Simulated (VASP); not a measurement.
An input for the unnamed code (written as the equivalent of a VASP run, and not itself run):

Unnamed-code input:
```yaml
crystal:
  lattice:
    - [1.6845841, 0.9725951, 6.5972555]
    - [-1.6845841, 0.9725951, 6.5972555]
    - [0.0000000, -1.9451902, 6.5972555]
  atoms:
    - { symbol: Zr, position: [0.0000744, 0.0000744, 0.0000744] }
    - { symbol: Cl, position: [0.4186860, 0.4186860, 0.4186860] }
    - { symbol: Cl, position: [0.2481326, 0.2481326, 0.2481326] }
kpoints:
  mp_grid: { grid: [7, 7, 7] }
hamiltonian:
  xc: pbesol
  pseudopotentials: { kind: paw }
scf:
  occupations: { method: gaussian, width: 0.05 }
  max_iter: 100
relax:
  max_steps: 60
  f_tol: 0.02
  cell: {}
output: { forces: true, stress: true, eigenvalues: true }
```

Task: Translate this input to VASP (INCAR, KPOINTS, POSCAR, choice of POTCAR).

Result: Several could match; the one computed here: 
File POSCAR:
```
ZrCl2
1.0
  1.6845841325   0.9725951169   6.5972555231
 -1.6845841325   0.9725951169   6.5972555231
  0.0000000000  -1.9451902338   6.5972555231
Zr Cl
1 2
Cart
 -0.0000000000  -0.0000000000   0.0014730497
 -0.0000000000  -0.0000000000   8.2865349247
  0.0000000000   0.0000000000   4.9109826102
```

INCAR:
```
SYSTEM = ZrCl2
PREC = Accurate; ENCUT = 400; LREAL = F
LASPH = T
EDIFF = 1E-6; NELM = 100; ALGO = Normal
LMAXMIX = 4
ISMEAR = 0; SIGMA = 0.05
GGA = PS
IBRION = 2; NSW = 60; ISIF = 3
EDIFFG = -0.02
LWAVE = F; LCHARG = F
```

**KPOINTS**
```
Automatic mesh
0
Gamma
7 7 7
0 0 0
```

POTCAR, in this order: Zr_sv Cl (PBE.64 set). Program: vasp_std.

What does not carry over: each code has its own PAW files, so the cut-off isn't converted (ENCUT is set for VASP's; basis.ecutwfc is left out, and the unnamed code then takes the one that its files recommend); the unnamed code stops its SCF on the density residual and VASP on the energy change (EDIFF).

The structure comes from a computed database's ZrCl2 entry (R3m); how it stands against other phases isn't given here. This run relaxes it. Symmetry was kept, so distortions that lower it aren't found. The start is the result of an earlier pass.
